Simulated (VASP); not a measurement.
These are PBE GGA, VASP's PBE PAW potentials (set 64) (plane waves; VASP) values and carry that method's errors.

Input for VASP

**POSCAR**
```
Li2S
1
    0.0000000000     2.8548365997     2.8548365997
    2.8691107827     0.0000000000     2.8548365997
    2.8691107827     2.8548365997     0.0000000000
Li S
2 1
Direct
  0.2500000000   0.2500000000   0.2500000000
  0.7500000000   0.7500000000   0.7500000000
  0.0000000000   1.0000000000   0.0000000000
```

KPOINTS:
```
Automatic mesh
0
Gamma
6 6 6
0 0 0
```

**INCAR**
```
SYSTEM  =  Li2S
PREC  =  Accurate; ENCUT  =  600; LREAL  =  .False.
LASPH  =  .True.
EDIFF  =  1E-7; NELM  =  100; ALGO  =  Normal
ISMEAR  =  0; SIGMA  =  0.05
GGA  =  PE
IBRION  =  2; NSW  =  30; ISIF  =  2
EDIFFG  =  -0.01
LWAVE  =  .False.; LCHARG  =  .False.
```

POTCAR, in this order: Li_sv S (PBE.64 set). Program: vasp_std.

Output of the run:

File OUTCAR:
```
 ion  position               nearest neighbor table
   1  0.250  0.250  0.250-   3 2.48   3 2.48   3 2.48   3 2.48
   2  0.750  0.750  0.750-   3 2.48   3 2.48   3 2.48   3 2.48
   3  0.000  0.000  0.000-   2 2.48   1 2.48   2 2.48   1 2.48   2 2.48   1 2.48   1 2.48   2 2.48
  LATTYP: Found a body centered tetragonal cell.
 ALAT       =     4.0373486377
 C/A-ratio  =     1.4212846302
 Subroutine PRICEL returns:
 Original cell was already a primitive cell.
 Subroutine GETGRP returns: Found 16 space group operations
The static configuration has the point symmetry D_4h.
The dynamic configuration has the point symmetry D_4h.
 Subroutine INISYM returns: Found 16 space group operations
 Subroutine IBZKPT returns following result:
 Found     30 irreducible k-points:

 Following reciprocal coordinates:
            Coordinates               Weight
  0.000000  0.000000  0.000000      1.000000
  0.166667  0.000000  0.000000      8.000000
  0.333333  0.000000  0.000000      8.000000
  0.500000  0.000000  0.000000      4.000000
  0.166667  0.166667  0.000000      4.000000
  0.333333  0.166667  0.000000     16.000000
  0.500000  0.166667  0.000000     16.000000
 -0.333333  0.166667 -0.000000     16.000000
 -0.166667  0.166667 -0.000000      8.000000
  0.333333  0.333333  0.000000      4.000000
  0.500000  0.333333 -0.000000     16.000000
 -0.333333  0.333333 -0.000000      8.000000
  0.500000  0.500000  0.000000      2.000000
  0.000000  0.166667  0.166667      2.000000
  0.333333  0.166667  0.166667      4.000000
  0.500000  0.166667  0.166667      8.000000
 -0.333333  0.166667  0.166667      8.000000
 -0.166667  0.166667  0.166667      8.000000
  0.500000  0.333333  0.166667      8.000000
 -0.333333  0.333333  0.166667     16.000000
 -0.166667  0.333333  0.166667      8.000000
  0.333333  0.500000  0.166667      8.000000
...
```

OSZICAR:
```
       N       E                     dE             d eps       ncg     rms          rms(c)
DAV:   1     0.435199928951E+02    0.43520E+02   -0.61256E+03   600   0.128E+03
DAV:   2    -0.609788358488E+01   -0.49618E+02   -0.47512E+02   748   0.212E+02
DAV:   3    -0.119672707551E+02   -0.58694E+01   -0.58532E+01  1066   0.595E+01
DAV:   4    -0.122940354512E+02   -0.32676E+00   -0.32642E+00   910   0.144E+01
DAV:   5    -0.123006099284E+02   -0.65745E-02   -0.65740E-02   942   0.191E+00    0.384E+00
DAV:   6    -0.119987540122E+02    0.30186E+00   -0.67551E-01   650   0.372E+00    0.293E+00
DAV:   7    -0.119840900969E+02    0.14664E-01   -0.19153E-01   858   0.219E+00    0.177E+00
DAV:   8    -0.119954175988E+02   -0.11328E-01   -0.34762E-02   768   0.131E+00    0.564E-01
DAV:   9    -0.119947159982E+02    0.70160E-03   -0.24035E-03   826   0.287E-01    0.223E-01
DAV:  10    -0.119953478659E+02   -0.63187E-03   -0.14767E-03   670   0.237E-01    0.129E-01
DAV:  11    -0.119953355809E+02    0.12285E-04   -0.70431E-05   852   0.647E-02    0.369E-02
DAV:  12    -0.119953407566E+02   -0.51757E-05   -0.10164E-05   706   0.229E-02    0.324E-03
DAV:  13    -0.119953404628E+02    0.29378E-06   -0.19576E-06   932   0.921E-03    0.680E-03
DAV:  14    -0.119953403448E+02    0.11810E-06   -0.18991E-07   642   0.372E-03    0.137E-03
DAV:  15    -0.119953403917E+02   -0.46971E-07   -0.34004E-08   388   0.191E-03
   1 F= -.11995340E+02 E0= -.11995340E+02  d E =-.119953E+02
```

File OUTCAR:
```
------------------------ aborting loop because EDIFF is reached ----------------------------------------
  FORCE on cell =-STRESS in cart. coord.  units (eV):
  Direction    XX          YY          ZZ          XY          YZ          ZX
  --------------------------------------------------------------------------------------
  Total       -0.1809955     -0.0862598     -0.0862598      0.0000000      0.0000000      0.0000000
  in kB       -6.2006694     -2.9551471     -2.9551471      0.0000000      0.0000000      0.0000000
  external PRESSURE =      -4.0369879 kB  Pullay stress =       0.0000000 kB
  volume of cell :       46.77
      direct lattice vectors                 reciprocal lattice vectors
     0.000000000  2.854836600  2.854836600    -0.174270022  0.175141372  0.175141372
     2.869110783  0.000000000  2.854836600     0.174270022 -0.175141372  0.175141372
     2.869110783  2.854836600  0.000000000     0.174270022  0.175141372 -0.175141372
 POSITION                                       TOTAL-FORCE (eV/Angst)
 -----------------------------------------------------------------------------------
      1.43456      1.42742      1.42742        -0.000000     -0.000000     -0.000000
      4.30367      4.28225      4.28225         0.000000      0.000000      0.000000
      0.00000      0.00000      0.00000        -0.000000      0.000000     -0.000000
 -----------------------------------------------------------------------------------
    total drift:                                0.000000     -0.000000      0.000000
  FREE ENERGIE OF THE ION-ELECTRON SYSTEM (eV)
  ---------------------------------------------------
  free  energy   TOTEN  =       -11.9953403917 eV

  energy  without entropy=      -11.9953403917  energy(sigma->0) =      -11.99534039

 reached required accuracy - stopping structural energy minimisation
```
(Selected blocks of OUTCAR.)

The compound is Li2S in the antifluorite structure. This cell was strained or had an atom moved on purpose.
